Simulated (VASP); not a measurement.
The system is CdRu3.

```
Cd Ru
1.0
     0.00000    3.29733    3.29733
     3.29733    0.00000    3.29733
     3.29733    3.29733    0.00000
Cd Ru
1 3
Cartesian
  0.0000 0.0000 0.0000
  3.2973 3.2973 3.2973
  1.6487 1.6487 1.6487
  4.9460 4.9460 4.9460
```

The cell was built by a generator and needn't be a form met in nature.

```yaml
Program: VASP 6.6.1
Task: relaxation of cell and atoms
Functional: PBE
Potentials_or_basis: VASP PAW PBE potentials, release 64 (Cd, Ru_pv)
Cutoff: 600 eV
k_mesh: 4 × 4 × 4
Occupations: gaussian, width 0.1 eV
Spin: no spin polarisation
```

At the start: pressure -21.9 GPa; volume 17.92 Å³/atom.

Problem. Where does the relaxation end?

Solution. Over 5 steps the energy falls by 203.2 meV/atom and the volume is 15.38 Å³/atom (-14.2 %); space group Fm-3m (No. 225, to 0.05 Å).

Step by step:
```
step  energy change (eV)  largest force (eV/Å)  pressure (GPa)  volume (Å³)
   1              0.0000                0.0000          -21.88        71.70
   2              1.7313                0.0000           82.34        49.18
   3             -0.8093                0.0000           -1.96        62.10
   4             -0.8125                0.0000           -0.60        61.70
   5             -0.8128                0.0000            0.06        61.51
```

Final structure:
```cif
data_structure
_symmetry_space_group_name_H-M 'P 1'
_symmetry_Int_Tables_number 1
_cell_length_a 4.4307
_cell_length_b 4.4307
_cell_length_c 4.4307
_cell_angle_alpha 60.000
_cell_angle_beta 60.000
_cell_angle_gamma 60.000
_cell_volume 61.51
loop_
_atom_site_label
_atom_site_type_symbol
_atom_site_fract_x
_atom_site_fract_y
_atom_site_fract_z
_atom_site_occupancy
Cd1 Cd 0.00000 0.00000 0.00000 1
Ru1 Ru 0.50000 0.50000 0.50000 1
Ru2 Ru 0.25000 0.25000 0.25000 1
Ru3 Ru 0.75000 0.75000 0.75000 1
```

Caveat: the k mesh is coarse (spacing up to 0.41 Å⁻¹), so the values aren't converged.

Cost: the PBE cell relaxation behind this (4 atoms in its input) needed 96 s of wall time on one MPI rank of Intel Xeon Platinum 8488C (Sapphire Rapids). Launch command: `mpirun -np 1 vasp_std > vasp.out`. The host was shared with other jobs.
